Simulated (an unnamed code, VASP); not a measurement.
**Two plane-wave programs on HfAl3N**

```
CELL_PARAMETERS angstrom
4.09348 0.00000 0.00000
0.00000 4.09348 0.00000
0.00000 0.00000 4.09348
ATOMIC_POSITIONS crystal
Hf 0.00000 0.00000 0.00000
Al 0.00000 0.50000 0.50000
Al 0.50000 0.00000 0.50000
Al 0.50000 0.50000 0.00000
N 0.50000 0.50000 0.50000
```

Change from the starting cell: species swapped into the GdBPd3 type (Pm-3m, No. 221).

Alike in both runs: task relaxation of cell and atoms; functional PBE; k mesh 4 × 4 × 4; occupations gaussian, width 0.1 eV; no spin polarisation.

```csv
,VASP,unnamed code
version,VASP 6.6.1,unnamed code
potentials or method,"VASP PAW PBE potentials, release 64 (Hf_pv, Al, N)","scalar-relativistic, plane waves, PAW"
plane-wave cutoff (eV),600,420
valence electrons in the cell,24,40
```

```csv
,VASP,unnamed code,unnamed code less VASP
"gap on the k mesh at the Fermi level, each at its own relaxed structure (eV)",none,none,-
relaxed volume (Å³/atom),14.61,14.59,-0.027
relaxed cell length with the largest relative difference (Å),4.181,4.178,-0.0025
energy change over the relaxation (meV/atom),-23,-23,0.0
```

A gap of «none» marks a metal or a gap that the smearing closes. The two sets of potentials don't hold the same shells in valence.

Caveats: the k mesh is coarse (spacing up to 0.38 Å⁻¹), so the values aren't converged. The runs have no spin-orbit coupling, so splittings on Hf are missing.

Run times:

- unnamed code: 6.7 s of wall time on 1 thread of an Intel Xeon at 2.7 GHz, started by `dft run input.yaml --threads 1 --pin off --max-ram 2560MiB --backend cpu --events-out ev --progress --plain --runs-dir out`.

Each time is that of a single run on a host shared with other jobs, which can slow it. The unnamed code's time covers its whole relaxation, of 4 steps. The unnamed code was a development build.
